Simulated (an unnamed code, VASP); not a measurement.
# Cross-check of HfO2 between VASP and the unnamed code

One calculation is typed for both programs; each brings its own data sets. How far apart do they land? The cell is generated by rule, not measured, and may not be a known phase. Of the first pair: The structure shown is the start of the unnamed-code relaxation below; VASP solves that cell, so the two are compared at the walk's first step.

Program: the unnamed code. Level of theory: plane waves, with VASP 6.6.1 beside it; PBEsol. Results are calculated unless marked as measured.

### 1. The starting structure

The structure is trigonal, space group P-3m1 (No. 164). The conventional cell has a = 3.283 Å, b = 3.283 Å, c = 5.219 Å, α = 90.00°, β = 90.00°, γ = 120.00°. Hf has 6 O at 2.13 Å nearest. Nearest to O lie 3 Hf at 2.13 Å. Farther neighbours and most contacts between anions are not listed.

### 2. The unnamed code: relaxation, PBEsol

The unnamed code runs on its default PAW (the set named soft_2) files.

The two programs are compared at the cell with which this relaxation starts, whose forces are those of its first step.

Contents of input.yaml:

```yaml
crystal:
  lattice:
    - [3.2834549326, 0.0, 0.0]
    - [-1.6417274663, 2.8435553838, 0.0]
    - [0.0, 0.0, 5.2193783254]
  atoms:
    - { symbol: Hf, position: [0.0, 0.0, 0.0] }
    - { symbol: O, position: [0.3333333333, 0.6666666667, 0.1849017656] }
    - { symbol: O, position: [0.6666666667, 0.3333333333, 0.8150982344] }
kpoints:
  mp_grid: { grid: [9, 9, 4] }
hamiltonian:
  xc: pbesol
scf:
  occupations: { method: fixed }
output:
  forces: true
  stress: true
  eigenvalues: true
relax:
  adjacent_minimum: "off"
  f_tol: 0.001
  max_steps: 60
  cell: { stress_tol: 0.02, fix: [a, b, gamma] }
```

Run with:

```console
$ dft run input.yaml --threads 8 --pin off --max-ram 14336MiB --backend cpu --events-out ev --progress --plain --runs-dir out
```

Numbers of over 12 decimals in the logs are rounded to 6 here.

The program printed:

```text
Engine: dft, aarch64-unknown-linux-gnu
Pseudopotentials: kind: paw
Pseudopotential: Hf, paw, valence charge 26, recommended cutoff 420 eV (normal), Hf.paw
Pseudopotential: O, paw, valence charge 6, recommended cutoff 420 eV (normal), O.paw
Functional definition: PBEsol
  exchange = pbesol_x
  correlation = pbesol_c
Crystal: 3 atoms, lattice volume = 48.732 Å³
Basis set: ecut = 420 eV, 965 PW (Γ), exchange–correlation on 48×48×72 points (8 copies of the dense FFT grid, shifted against one another)
Bands: 23, of which v1, the nominal top of the filled ones, is band 19 counted from 1 (18 counted from 0)
Symmetry: 12 space group operations
Space group: P-3m1 (ITA 164), of the structure as read, at distance tolerance 3.7e-5 Å
k-points: 43 of 324
Non-local potential: Hf, projectors of the file, l = 0: 3, l = 1: 2, l = 2: 2, l = 3: 3
Non-local potential: O, projectors of the file, l = 0: 2, l = 1: 2, l = 2: 1
PAW form: soft (Blöchl's): semilocal exchange-correlation on the pseudo side does not see the compensation charge
PAW frozen core: Hf, regenerated for the run's functional, and the local potential with it (the file was generated under x = pbe(κ = 0.804, μ = 0.219515), c = pbe(β = 0.066725))
PAW frozen core: O, regenerated for the run's functional, and the local potential with it (the file was generated under x = pbe(κ = 0.804, μ = 0.219515), c = pbe(β = 0.066725))
PAW one-centre angular grid: Hf, 590 points (default); XC on 64 Gauss nodes
PAW one-centre angular grid: O, 110 points (default); XC on 64 Gauss nodes
Initial density: superposition of atomic densities (neutral atoms: chi_scale 0, normalization atom), corrected by the library's trained network
Initial wavefunctions: pseudopotential atomic-orbital guess
Functional: x = pbesol(κ = 0.804, μ = 0.123457), c = pbesol(β = 0.046)
SCF iter   1: F=—  HF=-16724.424155 eV  |F-HF|=—  |Δ(HF+E_count)|=         —  Δρ=1.44e-2  dr2=8.88e-2  ethr=1.77e-3  ⟨swp⟩=4.0  Hψ=3346  notcnv=0  defer=67
preconditioner: auto → Resta (q_TF=auto, 2.617 Å⁻¹)  ε∞=4.3  [insulator: Δε(μ)=4.409 eV  Ē_g=17.476 eV  n_scr=22 (ndim 8)  ℏωp=31.9 eV  f_vac=0.290  ε∞_Penn≈4.3]
SCF iter   2: F=—  HF=-16724.403843 eV  |F-HF|=—  |Δ(HF+E_count)|=   2.03e-2  Δρ=3.53e-3  dr2=3.78e-3  ethr=2.34e-4  ⟨swp⟩=2.0  Hψ=2024  notcnv=0  defer=81
SCF iter   3: F=—  HF=-16724.403132 eV  |F-HF|=—  |Δ(HF+E_count)|=   7.11e-4  Δρ=1.06e-3  dr2=5.14e-4  ethr=9.95e-6  ⟨swp⟩=2.0  Hψ=1712  notcnv=0  defer=82
SCF iter   4: F=—  HF=-16724.403245 eV  |F-HF|=—  |Δ(HF+E_count)|=   1.13e-4  Δρ=4.31e-4  dr2=9.03e-5  ethr=1.35e-6  ⟨swp⟩=2.0  Hψ=1605  notcnv=0  defer=78
SCF iter   5: F=—  HF=-16724.403261 eV  |F-HF|=—  |Δ(HF+E_count)|=   1.59e-5  Δρ=1.09e-4  dr2=6.00e-6  ethr=2.38e-7  ⟨swp⟩=2.0  Hψ=1804  notcnv=0  defer=49
SCF iter   6: F=—  HF=-16724.403264 eV  |F-HF|=—  |Δ(HF+E_count)|=   3.53e-6  Δρ=2.72e-5  dr2=4.17e-7  ethr=1.58e-8  ⟨swp⟩=2.0  Hψ=1802  notcnv=0  defer=54
SCF iter   7: F=-16724.403264 eV  HF=-16724.403264 eV  |F-HF|=8.94e-8  |Δ(HF+E_count)|=   1.30e-7  Δρ=8.40e-6  dr2=5.85e-8  ethr=2.63e-10  ⟨swp⟩=8.8  Hψ=5069  notcnv=0
SCF 1 converged in 7 iterations: F = -16724.403264 eV  dr2 = 5.85e-8
  greatest PAW one-centre occupation: 0.999 electrons in one spin orbital (limit 2), on the Hf atom at site 0 (counted from 0), in its partial waves of l = 3
relax step   1: F+E_penalty+E_count = -16724.40326426 eV  Δ(F+E_penalty+E_count) = +0.000e0 eV  max|allowed force component| = 4.986e-1 eV/Å  Δτ_max = 0.0000 Å  P = -7.565 GPa  Ω = 48.732 Å³  fix = [a, b, gamma]  reactions: a -9.767, b -9.767 GPa  (7 SCF iters, dr2 threshold 1.00e-7 eV, accepted)
[...]
relax step   2: F+E_penalty+E_count = -16724.41579292 eV  Δ(F+E_penalty+E_count) = -1.253e-2 eV  max|allowed force component| = 2.205e-1 eV/Å  Δτ_max = 0.0434 Å  P = -3.669 GPa  Ω = 48.704 Å³  energy of the carried Pulay correction = +1.071e-4 eV  fix = [a, b, gamma]  reactions: a -6.168, b -6.168 GPa  (7 SCF iters, dr2 threshold 3.00e-7 eV, accepted)
[...]
relax step   3: F+E_penalty+E_count = -16724.41887412 eV  Δ(F+E_penalty+E_count) = -3.081e-3 eV  max|allowed force component| = 2.816e-3 eV/Å  Δτ_max = 0.0143 Å  P = -4.890 GPa  Ω = 48.662 Å³  energy of the carried Pulay correction = +2.651e-4 eV  fix = [a, b, gamma]  reactions: a -7.329, b -7.329 GPa  (5 SCF iters, dr2 threshold 3.00e-7 eV, accepted)
[...]
relax step   4: F+E_penalty+E_count = -16724.41885385 eV  Δ(F+E_penalty+E_count) = +2.027e-5 eV  max|allowed force component| = 2.095e-4 eV/Å  Δτ_max = 0.0003 Å  P = -4.876 GPa  Ω = 48.668 Å³  energy of the carried Pulay correction = +2.441e-4 eV  fix = [a, b, gamma]  reactions: a -7.317, b -7.317 GPa  (6 SCF iters, dr2 threshold 4.96e-10 eV, accepted)
[...]
relax step   5: F+E_penalty+E_count = -16724.41857782 eV  Δ(F+E_penalty+E_count) = +2.760e-4 eV  max|allowed force component| = 2.249e-4 eV/Å  Δτ_max = 0.0000 Å  P = -4.886 GPa  Ω = 48.668 Å³  fix = [a, b, gamma]  reactions: a -7.323, b -7.323 GPa  stress off target by 1.26e-2 GPa on what of the cell is left free  SCF on the basis re-selected at this cell (its energy is not comparable with the rows above)  (6 SCF iters)
basis re-selected at this cell: Δ(F+E_penalty+E_count) = +2.760e-4 eV, ΔP = -0.010 GPa vs the last step (what re-selecting the basis moved, of the pressure what is left beyond the Pulay correction that the steps carried, after the strain that the cell walked since its last selection, with what the two solves' SCF thresholds leave and, on support functions, any second-order correction that the steps lacked; it is no m [...]
SCF converged after 6 iterations
Free energy (F): -16724.418578 eV
Harris-Foulkes:  -16724.418578 eV  (|F-HF|=3.64e-12)
Internal energy: -16724.418578 eV  (E = F + TS)
E sigma→0 (E₀):  -16724.418578 eV
Fermi energy:    7.525974 eV
--- Per-component energies (eV) ---
  E_band       = -234.609128
  E_kinetic    = 767.848976
  E_local      = -8826.612691  (includes V_loc(G=0)·N_el)
  E_nonlocal   = -1140.910471
  E_hartree    = 4032.602342
  E_xc         = -441.996078
  E_vxc        = -451.063186  (∫ρ·V_xc dr)
  E_paw        = -7111.067904  (= ΣΔE_a)
  E_vpaw       = 1350.918567  (= ΣTr[D̂ρ^β])
  E_aug_tail   = 0.004945  (compensation charges beyond the density's cutoff)
  E_ewald      = -4005.609364
  E_core_change = 1.321667  (= ΣΔE_core)
  E_smearing   = -0.000000  (= −TS)
  E_closure    = 0.000000  (closes the sum)
  Σ components = -16724.418578   (vs F -16724.418578, Δ=0.00e0)
--- Forces (eV/Å), atoms counted from 1 ---
  atom   1  Hf     0.00000000    -0.00000000     0.00000000
  atom   2  O     -0.00000000    -0.00000000    -0.00022490
  atom   3  O      0.00000000     0.00000000     0.00022490
  max |Σ_I F_I| component: 4.63e-18 eV/Å
--- Stress (GPa, compression-positive) ---
       -7.323036      -0.000000      -0.000000
       -0.000000      -7.323036       0.000000
       -0.000000       0.000000      -0.012606
  P = ⅓ Tr σ = -4.8862 GPa (-48.862 kbar)
--- Band table (eV; the first three rows and the last of 43) ---
  k-point 0: bands = [... 15 lower, 4.1503, 7.1941, 7.2913, 7.2913, 12.3900, 12.5207, 12.5207, 15.3601]
  k-point 1: bands = [... 15 lower, 4.3248, 6.8949, 7.2832, 7.2832, 12.5072, 12.5072, 12.7772, 15.3447]
  k-point 2: bands = [... 15 lower, 4.5390, 6.5670, 7.2754, 7.2754, 12.4939, 12.4939, 13.2605, 15.2297]
  k-point 42: bands = [... 15 lower, 4.5470, 6.5152, 6.5152, 6.8036, 12.5211, 13.8393, 13.8393, 17.3749]
--- Relaxed structure (4 steps of the walk, 4 accepted, 1 SCFs on fresh bases) ---
  F+E_penalty+E_count = -16724.41857782 eV   max|allowed force component| = 2.249e-4 eV/Å   (the final SCF, on the basis selected at the relaxed cell)
  cell:  # Å, volume = 48.6678 Å³
    - [3.283455, 0, -5.516956359624209e-19]
    - [-1.641727, 2.843555, 2.7584781798121287e-19]
    - [-8.769751081329556e-19, 0, 5.212538]
  atoms:
    - { symbol: Hf, position: [0, 0, 0.0] }
    - { symbol: O, position: [0.333333, 0.666667, 0.179269] }
    - { symbol: O, position: [0.666667, 0.333333, 0.820731] }
```

The job ended after 7.8 s (8 threads of Arm Neoverse N1, shared host).

In the SCF lines HF is the Harris–Foulkes energy and dr2 the Hartree energy of the density residual, in eV; the loop may stop once dr2 is under the threshold and the program's other checks hold. Hψ counts applications of the Hamiltonian.

### 3. VASP: single point, PBEsol, start cell, pair 1

The same cell, functional and mesh now go to VASP, with its own data sets.

Lines of VASP's logs that name or quote its potential files are left out.

Contents of INCAR:

```
SYSTEM = HfO2
PREC = Accurate
ENCUT = 520
EDIFF = 1E-06
NELM = 120
ISMEAR = 0
SIGMA = 0.01
LREAL = .FALSE.
ALGO = Normal
GGA = PS
NBANDS = 17
LASPH = .TRUE.
LORBIT = 11
LWAVE = .FALSE.
LCHARG = .FALSE.
ISIF = 2
GGA_COMPAT = .FALSE.
EFERMI = MIDGAP
KPAR = 2
```

Contents of POSCAR:

```
HfO2
1.0
    3.2834550000      0.0000000000      0.0000000000
   -1.6417270000      2.8435550000      0.0000000000
    0.0000000000      0.0000000000      5.2193780000
Hf O
1 2
Direct
    0.0000000000      0.0000000000      0.0000000000
    0.3333333333      0.6666666667      0.1849017258
    0.6666666667      0.3333333333      0.8150982742
```

Contents of KPOINTS:

```
Automatic mesh
0
Gamma
9 9 4
0 0 0
```

The projector-augmented-wave data sets are Hf_pv and O (PBE family, release 64).

Run with:

```console
$ mpirun -np 2 vasp_std
```

The program printed:

```text
[banner, memory and clock lines left out]
running    2 mpi-ranks, on    1 nodes
 distrk:  each k-point on    1 cores,    2 groups
 distr:  one band on    1 cores,    1 groups

 POSCAR found type information on POSCAR HfO
 POSCAR found :  2 types and       3 ions
|                                                                             |
|               ----> ADVICE to this user running VASP <----                  |
|                                                                             |
|     You enforced a specific xc type in the INCAR file but a different       |
|     [... a line on the potential file left out ...]
|     I HOPE YOU KNOW WHAT YOU ARE DOING!                                     |
|                                                                             |

 LDA part: xc-table for (Slater+PW92), standard interpolation
 POSCAR, INCAR and KPOINTS ok, starting setup
 FFT: planning ... GRIDC
 FFT: planning ... GRID_SOFT
 FFT: planning ... GRID
 WAVECAR not read
 entering main loop
       N       E                     dE             d eps       ncg     rms          rms(c)
DAV:   1     0.106915732510E+03    0.10692E+03   -0.12166E+04  1462   0.121E+03
DAV:   2    -0.304813989998E+02   -0.13740E+03   -0.13409E+03  1930   0.292E+02
DAV:   3    -0.359627209902E+02   -0.54813E+01   -0.54643E+01  1824   0.556E+01
DAV:   4    -0.360078951972E+02   -0.45174E-01   -0.45158E-01  1975   0.554E+00
DAV:   5    -0.360084492987E+02   -0.55410E-03   -0.55404E-03  1837   0.551E-01    0.533E+01
DAV:   6    -0.311752454799E+02    0.48332E+01   -0.24366E+01  1644   0.326E+01    0.458E+01
DAV:   7    -0.309754978647E+02    0.19975E+00   -0.14075E+00  1684   0.913E+00    0.277E+01
DAV:   8    -0.309437456880E+02    0.31752E-01   -0.26228E-01  1932   0.445E+00    0.642E+00
DAV:   9    -0.309287769125E+02    0.14969E-01   -0.38192E-02  1847   0.174E+00    0.263E+00
DAV:  10    -0.309296009848E+02   -0.82407E-03   -0.33254E-03  1840   0.433E-01    0.402E-01
DAV:  11    -0.309296114387E+02   -0.10454E-04   -0.15263E-04  1891   0.994E-02    0.124E-01
DAV:  12    -0.309297015865E+02   -0.90148E-04   -0.10071E-04  1643   0.611E-02    0.462E-02
DAV:  13    -0.309297022065E+02   -0.62000E-06   -0.25097E-06  1689   0.125E-02
   1 F= -.30929702E+02 E0= -.30929702E+02  d E =0.000000E+00
```

Parts of OUTCAR (step 3):

```text
ion  position               nearest neighbor table
   1  0.000  0.000  0.000-   2 2.13   3 2.13   3 2.13   2 2.13   3 2.13   2 2.13
   2  0.333  0.667  0.185-   1 2.13   1 2.13   1 2.13
   3  0.667  0.333  0.815-   1 2.13   1 2.13   1 2.13

  LATTYP: Found a hexagonal cell.
 ALAT       =     3.2834550000
 C/A-ratio  =     1.5895993702

 Subroutine GETGRP returns: Found 12 space group operations
 (whereof 12 operations were pure point group operations)

The static configuration has the point symmetry D_3d.

 Found     43 irreducible k-points:

   k-points           NKPTS =     43   k-points in BZ     NKDIM =     43   number of bands    NBANDS=     17

   dimension x,y,z NGX =    24 NGY =   24 NGZ =   40
   dimension x,y,z NGXF=    48 NGYF=   48 NGZF=   80

   ENCUT  =  520.0 eV  38.22 Ry    6.18 a.u.   6.11  6.11  9.70*2*pi/ulx,y,z

   NELECT =      22.0000    total number of electrons

 k-points in reciprocal lattice and weights: Automatic mesh
   0.00000000  0.00000000  0.00000000       0.003
   0.11111111  0.00000000  0.00000000       0.019
   0.22222222  0.00000000  0.00000000       0.019
   0.33333333  0.00000000  0.00000000       0.019
   0.44444444  0.00000000  0.00000000       0.019
   0.11111111  0.11111111  0.00000000       0.019
   0.22222222  0.11111111  0.00000000       0.037
   0.33333333  0.11111111  0.00000000       0.037
   0.44444444  0.11111111  0.00000000       0.019
[...]
0.33333333  0.22222222  0.50000000       0.037
   0.33333333  0.33333333  0.50000000       0.006

 average (electrostatic) potential at core
       1 -40.8355       2 -73.3470       3 -73.3470

 E-fermi :   1.9144

 k-point     1 :       0.0000    0.0000    0.0000
  band No.  band energies     occupation
    ...
      7      -3.9519      2.00000
      8      -3.7220      2.00000
      9      -0.6835      2.00000
     10      -0.6634      2.00000
     11      -0.6634      2.00000
     12       4.5281      0.00000
     13       4.5452      0.00000
     14       4.5452      0.00000
     15       7.1883      0.00000
     16       9.5613      0.00000
    ...

 k-point     2 :       0.1111    0.0000    0.0000
  band No.  band energies     occupation
    ...
      7      -3.8062      2.00000
      8      -3.5750      2.00000
      9      -1.1904      2.00000
     10      -0.8302      2.00000
     11      -0.5773      2.00000
     12       4.4994      0.00000
     13       4.8172      0.00000
     14       4.9777      0.00000
     15       7.1928      0.00000
     16       9.0506      0.00000
    ...

 k-point     3 :       0.2222    0.0000    0.0000
  band No.  band energies     occupation
    ...
      7      -3.4411      2.00000
      8      -3.2260      2.00000
      9      -2.0571      2.00000
     10      -1.1702      2.00000
     11      -0.4206      2.00000
     12       4.4189      0.00000
     13       5.4327      0.00000
     14       5.5445      0.00000
     15       7.3917      0.00000
     16       8.8956      0.00000
    ...

  Total       -3.6787908     -3.6787897     -1.3476871     -0.0000006      0.0000000     -0.0000000
  in kB     -120.9495414   -120.9495038    -44.3086175     -0.0000213      0.0000000     -0.0000000
  external PRESSURE =     -95.4025543 kB  Pullay stress =       0.0000000 kB

  energy-cutoff  :      520.00
  volume of cell :       48.73
      direct lattice vectors                 reciprocal lattice vectors
     3.283455000  0.000000000  0.000000000     0.304557242  0.175836180  0.000000000
    -1.641727000  2.843555000  0.000000000     0.000000000  0.351672466  0.000000000
     0.000000000  0.000000000  5.219378000     0.000000000  0.000000000  0.191593711

 POSITION                                       TOTAL-FORCE (eV/Angst)
 -----------------------------------------------------------------------------------
      0.00000      0.00000      0.00000        -0.000000      0.000000      0.000000
      0.00000      1.89570      0.96507        -0.000000     -0.000000     -0.676990
      1.64173      0.94785      4.25431         0.000000      0.000000      0.676990
 -----------------------------------------------------------------------------------
    total drift:                                0.000000     -0.000000      0.000000

  FREE ENERGIE OF THE ION-ELECTRON SYSTEM (eV)
  ---------------------------------------------------
  free  energy   TOTEN  =       -30.9297022065 eV

  energy  without entropy=      -30.9297022065  energy(sigma->0) =      -30.92970221

 total charge
# of ion       s       p       d       tot
------------------------------------------
    1        0.308   6.627   1.446   8.380
    2        1.558   3.471   0.000   5.029
    3        1.558   3.471   0.000   5.029
--------------------------------------------------
tot          3.424  13.569   1.446  18.439

[... 3 further parts left out ...]
```

Harder data sets than Hf_pv exist (the GW ones), and pressures, volumes and forces can shift noticeably with them.

### 4. Differences

Known differences besides the potentials themselves: fixed occupations in the unnamed code, narrow Gaussian smearing in VASP; the data sets hold 38 valence electrons in the unnamed code (on its default PAW (the set named soft_2) files) and 22 in VASP; the cutoff is 420 eV in the unnamed code and 520 eV in VASP; the unnamed code makes its cores anew for this functional, VASP keeps those of its PBE data sets. Total energies have different zeros and are not compared.

Forces (eV/Å; atoms numbered as in POSCAR):

```csv
atom,"unnamed code x, y, z","VASP x, y, z"
Hf1,"0.000, 0.000, 0.000","0.000, 0.000, 0.000"
O2,"0.000, 0.000, -0.499","0.000, 0.000, -0.677"
O3,"0.000, 0.000, 0.499","0.000, 0.000, 0.677"
```

The forces differ by 84 meV/Å r.m.s., which is 26.3 % of the r.m.s. force of 0.319 eV/Å (both taken over all components).

### 5. What the set-up changes

Further runs change the set-up of one program: the unnamed code's method, potentials or start, or VASP's data sets, cutoff or form of LDA. The table gives that difference for each run.

| run | r.m.s. force difference (meV/Å) |
| --- | --- |
| as above | 84 |
| VASP with the data sets Hf_sv and O | 56 |

### 6. The unnamed code: relaxation, PBEsol

This run makes the geometry at which the two programs are then compared. The cell compared in this pair holds 48.67 Å³, against 48.73 Å³ for the pair before.

The structure compared here is the end of the unnamed-code relaxation.

This is the run of step 2 again, met here at its other cell.

(Part 1 of 2 ends here.)

[Lines on the potential files, build, host, timing and source positions are cut from VASP's logs without a mark.]

[Logs are printed without paths, hosts, clocks, repeated set-up lines and the standing remarks that a program may print on its own settings, such as how far it seeks lower states.]

[Hosts, paths, dates, database ids (printed as entryN), source tags and the programs' standing remarks are cut or masked in the printed files.]

[VASP runs that did not converge can be left out without a line of their own.]
